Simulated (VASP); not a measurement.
Output of a VASP run:

### OSZICAR
```
       N       E                     dE             d eps       ncg     rms          rms(c)
DAV:   1     0.457132218307E+02    0.45713E+02   -0.64586E+03   400   0.132E+03
DAV:   2    -0.677064582311E+01   -0.52484E+02   -0.49553E+02   508   0.222E+02
DAV:   3    -0.130518874097E+02   -0.62812E+01   -0.62620E+01   666   0.611E+01
DAV:   4    -0.133464803510E+02   -0.29459E+00   -0.29430E+00   622   0.139E+01
DAV:   5    -0.133505406492E+02   -0.40603E-02   -0.40599E-02   618   0.164E+00    0.404E+00
DAV:   6    -0.130485704142E+02    0.30197E+00   -0.63667E-01   430   0.354E+00    0.301E+00
DAV:   7    -0.130155823434E+02    0.32988E-01   -0.17728E-01   598   0.196E+00    0.170E+00
DAV:   8    -0.130143021965E+02    0.12801E-02   -0.20577E-02   488   0.105E+00    0.521E-01
DAV:   9    -0.130137871446E+02    0.51505E-03   -0.19307E-03   512   0.240E-01    0.199E-01
DAV:  10    -0.130138769587E+02   -0.89814E-04   -0.17712E-04   470   0.957E-02    0.549E-02
DAV:  11    -0.130138776677E+02   -0.70904E-06   -0.85705E-06   606   0.287E-02
   1 F= -.11667288E+02 E0= -.11667288E+02  d E =-.116673E+02
       N       E                     dE             d eps       ncg     rms          rms(c)
DAV:   1    -0.131412703669E+02   -0.12739E+00   -0.32001E+00   410   0.146E+01    0.334E+00
DAV:   2    -0.130119208992E+02    0.12935E+00   -0.48456E-01   480   0.569E+00    0.136E+00
DAV:   3    -0.129896408670E+02    0.22280E-01   -0.71537E-02   442   0.173E+00    0.866E-01
DAV:   4    -0.129873942037E+02    0.22467E-02   -0.47592E-03   640   0.501E-01    0.356E-01
DAV:   5    -0.129869936334E+02    0.40057E-03   -0.15174E-03   702   0.270E-01    0.162E-01
DAV:   6    -0.129869732038E+02    0.20430E-04   -0.79990E-05   518   0.928E-02    0.575E-02
DAV:   7    -0.129869725443E+02    0.65955E-06   -0.21959E-05   564   0.333E-02    0.114E-02
DAV:   8    -0.129869723149E+02    0.22933E-06   -0.36322E-07   228   0.766E-03
   2 F= -.11728519E+02 E0= -.11728519E+02  d E =-.612304E-01
       N       E                     dE             d eps       ncg     rms          rms(c)
DAV:   1    -0.129813588543E+02    0.56137E-02   -0.41898E-01   426   0.530E+00    0.117E+00
DAV:   2    -0.129645801387E+02    0.16779E-01   -0.68262E-02   470   0.203E+00    0.506E-01
DAV:   3    -0.129614906990E+02    0.30894E-02   -0.97288E-03   450   0.659E-01    0.294E-01
DAV:   4    -0.129611813687E+02    0.30933E-03   -0.60576E-04   674   0.180E-01    0.127E-01
DAV:   5    -0.129611315333E+02    0.49835E-04   -0.17967E-04   690   0.947E-02    0.566E-02
DAV:   6    -0.129611283687E+02    0.31647E-05   -0.11386E-05   486   0.361E-02    0.175E-02
DAV:   7    -0.129611283337E+02    0.34985E-07   -0.28603E-06   382   0.132E-02
   3 F= -.11733853E+02 E0= -.11733853E+02  d E =-.665643E-01
```

### OUTCAR
```
------------------------ aborting loop because EDIFF is reached ----------------------------------------
  FORCE on cell =-STRESS in cart. coord.  units (eV):
  Direction    XX          YY          ZZ          XY          YZ          ZX
  --------------------------------------------------------------------------------------
  Total        1.2110455      1.2110455      1.2110455      0.0000000      0.0000000     -0.0000000
  in kB       49.3387707     49.3387707     49.3387707      0.0000000      0.0000000     -0.0000000
  external PRESSURE =      -0.6612293 kB  Pullay stress =      50.0000000 kB
  volume of cell :       39.33
      direct lattice vectors                 reciprocal lattice vectors
    -0.000000000  2.699091319  2.699091319    -0.185247530  0.185247530  0.185247530
     2.699091319 -0.000000000  2.699091319     0.185247530 -0.185247530  0.185247530
     2.699091319  2.699091319 -0.000000000     0.185247530  0.185247530 -0.185247530
 POSITION                                       TOTAL-FORCE (eV/Angst)
 -----------------------------------------------------------------------------------
      1.34955      1.34955      1.34955        -0.000000     -0.000000     -0.000000
      4.04864      4.04864      4.04864         0.000000      0.000000      0.000000
      0.00000      0.00000      0.00000        -0.000000      0.000000     -0.000000
 -----------------------------------------------------------------------------------
    total drift:                                0.000000     -0.000000      0.000000
  FREE ENERGIE OF THE ION-ELECTRON SYSTEM (eV)
  ---------------------------------------------------
  free  energy   TOTEN  =       -12.9611283337 eV

  energy  without entropy=      -12.9611283337  energy(sigma->0) =      -12.96112833
  enthalpy is  TOTEN    =       -11.7338525838 eV   P V=        1.2272757499

 reached required accuracy - stopping structural energy minimisation
```
(Selected blocks of OUTCAR.)

**POSCAR**
```
Li2S
1
    0.0000000000     2.7838676737     2.7838676737
    2.7838676737     0.0000000000     2.7838676737
    2.7838676737     2.7838676737     0.0000000000
Li S
2 1
Direct
  0.2500000000   0.2500000000   0.2500000000
  0.7500000000   0.7500000000   0.7500000000
  0.0000000000   0.0000000000   0.0000000000
```

Task: Reconstruct the remaining input files.

Result: One answer among several that fit: the input of the run itself, LDA (Ceperley-Alder, Perdew-Zunger), plane waves, VASP's LDA PAW potentials (set 64).

INCAR:
```
SYSTEM = Li2S
PREC = Accurate; ENCUT = 620; LREAL = .FALSE.
LASPH = .TRUE.
EDIFF = 1E-6; NELM = 100; ALGO = Normal
ISMEAR = 0; SIGMA = 0.05
IBRION = 2; NSW = 40; ISIF = 3
EDIFFG = -0.02; PSTRESS = 50
LWAVE = .FALSE.; LCHARG = .FALSE.
```

KPOINTS:
```
K-points
0
gamma
  7 7 7
```

POTCAR, in this order: Li_sv S (LDA.64 set). Program: vasp_std.

Energy and stress use the plane-wave basis of the starting cell.

The compound is Li2S in the antifluorite structure. This run relaxes it under an external pressure of 5 GPa. Symmetry was kept, so distortions that lower it aren't found.
